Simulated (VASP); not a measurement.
# BeTe in VASP 6.6.1, single-point calculation

INCAR

```
NBANDS = 11
LASPH = .TRUE.
NSW = 0
NELM = 73
LREAL = .FALSE.
PREC = Accurate
LCHARG = .FALSE.
SIGMA = 0.02
ISIF = 2
ISMEAR = -1
IBRION = -1
GGA = PE
LWAVE = .FALSE.
ENCUT = 60
EDIFF = 1E-7
```

KPOINTS

```
KPOINTS created by Atomic Simulation Environment
0
Gamma
8 8 8
0 0 0
```

POSCAR

```
Be Te
 1.0000000000000000
     0.0000000000000000    2.7154786804000000    2.9110173751000001
     2.7154786804000000    0.0000000000000000    2.9110173751000001
     2.7154786804000000    2.7154786804000000    0.0000000000000000
 Be  Te
   1   1
Cartesian
  0.0000000000000000  0.0000000000000000  0.0000000000000000
  1.3577393402000000  1.3577393402000000  1.4555086875500001
```

The recommended PBE PAW datasets give the neutral cell 8 valence electrons.

Command

```
mpirun -np 1 vasp_std
```

OSZICAR

```
N       E                     dE             d eps       ncg     rms          rms(c)
DAV:   1    -0.265435616590E+01   -0.26544E+01   -0.89467E+02  1518   0.100E+02
DAV:   2    -0.684040827167E+01   -0.41861E+01   -0.41433E+01  1537   0.291E+01
DAV:   3    -0.686794751512E+01   -0.27539E-01   -0.27537E-01  1523   0.214E+00
DAV:   4    -0.686795659835E+01   -0.90832E-05   -0.90830E-05  1457   0.410E-02
DAV:   5    -0.686795660370E+01   -0.53491E-08   -0.52943E-08  1470   0.835E-04    0.397E+01
DAV:   6    -0.685285309952E+01    0.15104E-01   -0.42235E-02  1439   0.670E-01    0.237E+01
DAV:   7    -0.684298281267E+01    0.98703E-02   -0.46836E-02  1436   0.758E-01    0.378E-01
DAV:   8    -0.684254394103E+01    0.43887E-03   -0.36657E-03  1455   0.215E-01    0.449E-02
DAV:   9    -0.684274666906E+01   -0.20273E-03   -0.17368E-04  1499   0.570E-02    0.630E-02
DAV:  10    -0.684281805729E+01   -0.71388E-04   -0.77046E-05  1446   0.366E-02    0.464E-02
DAV:  11    -0.684282658582E+01   -0.85285E-05   -0.12841E-05  1499   0.139E-02    0.404E-03
DAV:  12    -0.684283108134E+01   -0.44955E-05   -0.40434E-07  1466   0.289E-03    0.217E-03
DAV:  13    -0.684283188291E+01   -0.80158E-06   -0.65879E-09   874   0.322E-04    0.138E-03
DAV:  14    -0.684283192201E+01   -0.39101E-07   -0.27832E-09   688   0.203E-04
   1 F= -.68428319E+01 E0= -.68428319E+01  d E =-.170169E-11
```

It converged. Results: gap between bands v and c on the k mesh 1.81 eV; least direct gap on the k mesh 3.57 eV; pressure -6.5 GPa. Band v is the last that the valence electrons fill when counted band by band, and c is the next.

Q: Why shouldn't this run be trusted?

A: Cutoff far too low. On sound settings PBE gives a gap of 1.57 eV on its mesh and a pressure of 3.7 GPa for the intended cell. This run's energy (σ→0) differs from it by 362 meV an atom.

Time and hardware: the VASP run behind this (2 atoms in its input) took 2.6 s (wall time) on one MPI rank of Intel Xeon Platinum 8488C. The host was shared with other jobs.
